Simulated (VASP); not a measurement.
The input files of a VASP run:

### POSCAR
```
Cs
1
   -3.1110000000     3.1110000000     3.1110000000
    3.1110000000    -3.1110000000     3.1110000000
    3.1110000000     3.1110000000    -3.1110000000
Cs
1
Direct
  0.0000000000   0.0000000000   0.0000000000
```

### KPOINTS
```
Automatic mesh
0
Gamma
2 2 2
0 0 0
```

**INCAR**
```
SYSTEM = Cs
PREC = Accurate
ENCUT = 400
EDIFF = 1E-6
NELM = 100
ALGO = Normal
LREAL = .FALSE.
LASPH = .TRUE.
ISMEAR = 0
SIGMA = 0.001
GGA = PE
LMAXMIX = 4
LWAVE = .FALSE.
LCHARG = .FALSE.
ISIF = 2
```

POTCAR, in this order: Cs_sv (PBE.64 set). Program: vasp_std.

The run wrote:

### standard output
```
 POSCAR found type information on POSCAR Cs
 POSCAR found :  1 types and       1 ions
 Reading from existing POTCAR
 Reading from existing POTCAR
 LDA part: xc-table for (Slater+PW92), standard interpolation
 POSCAR, INCAR and KPOINTS ok, starting setup
 WAVECAR not read
 entering main loop
       N       E                     dE             d eps       ncg     rms          rms(c)
DAV:   1     0.465424189915E+02    0.46542E+02   -0.27048E+03    48   0.659E+02
DAV:   2     0.158064103123E+01   -0.44962E+02   -0.44533E+02    72   0.110E+02
DAV:   3    -0.620954788509E+00   -0.22016E+01   -0.22016E+01    48   0.323E+01
DAV:   4    -0.645831218498E+00   -0.24876E-01   -0.24876E-01    96   0.374E+00
DAV:   5    -0.645832193049E+00   -0.97455E-06   -0.97454E-06    56   0.276E-02    0.131E-01
DAV:   6    -0.645477953086E+00    0.35424E-03   -0.85720E-04    64   0.169E-01    0.653E-02
DAV:   7    -0.645445427745E+00    0.32525E-04   -0.85986E-04    64   0.172E-01    0.132E-02
DAV:   8    -0.645477897253E+00   -0.32470E-04   -0.37189E-05    48   0.416E-02    0.200E-03
DAV:   9    -0.645477667131E+00    0.23012E-06   -0.59030E-07    88   0.373E-03
   1 F= -.64547767E+00 E0= -.64526610E+00  d E =-.423142E-03
```

### OUTCAR
```
------------------------ aborting loop because EDIFF is reached ----------------------------------------
  FORCE on cell =-STRESS in cart. coord.  units (eV):
  Direction    XX          YY          ZZ          XY          YZ          ZX
  --------------------------------------------------------------------------------------
  Total       -0.3477011     -0.3477011     -0.3477011     -0.0000000     -0.0000000     -0.0000000
  in kB       -4.6254781     -4.6254781     -4.6254781     -0.0000000     -0.0000000     -0.0000000
  external PRESSURE =      -4.6254781 kB  Pullay stress =       0.0000000 kB
  volume of cell :      120.44
      direct lattice vectors                 reciprocal lattice vectors
    -3.111000000  3.111000000  3.111000000     0.000000000  0.160720026  0.160720026
     3.111000000 -3.111000000  3.111000000     0.160720026  0.000000000  0.160720026
     3.111000000  3.111000000 -3.111000000     0.160720026  0.160720026  0.000000000
 POSITION                                       TOTAL-FORCE (eV/Angst)
 -----------------------------------------------------------------------------------
      0.00000      0.00000      0.00000         0.000000      0.000000      0.000000
 -----------------------------------------------------------------------------------
    total drift:                               -0.000000      0.000000      0.000000
  FREE ENERGIE OF THE ION-ELECTRON SYSTEM (eV)
  ---------------------------------------------------
  free  energy   TOTEN  =        -0.6454776671 eV

  energy  without entropy=       -0.6450545249  energy(sigma->0) =       -0.64526610
```
(Selected blocks of OUTCAR.)

Problem. The run ends quietly. Is anything wrong with it?

Solution. The cause: a metal was run with a tiny SIGMA on a coarse mesh. The run ends without an error. Against the sound run, the energy per atom (σ→0) rises by 0.189 eV/atom; the pressure decreases by 0.41 GPa. To mend it, set ISMEAR = 1, set SIGMA = 0.1, correct KPOINTS.
### KPOINTS
```
Automatic mesh
0
Gamma
6 6 6
0 0 0
```
The mended run (PBE GGA, plane waves, VASP's PBE PAW potentials (set 64)) converges, and its OSZICAR ends with
```
   1 F= -.83630675E+00 E0= -.83431583E+00  d E =-.597276E-02
```

The compound is Cs in the bcc structure. The cell was not relaxed at this level.
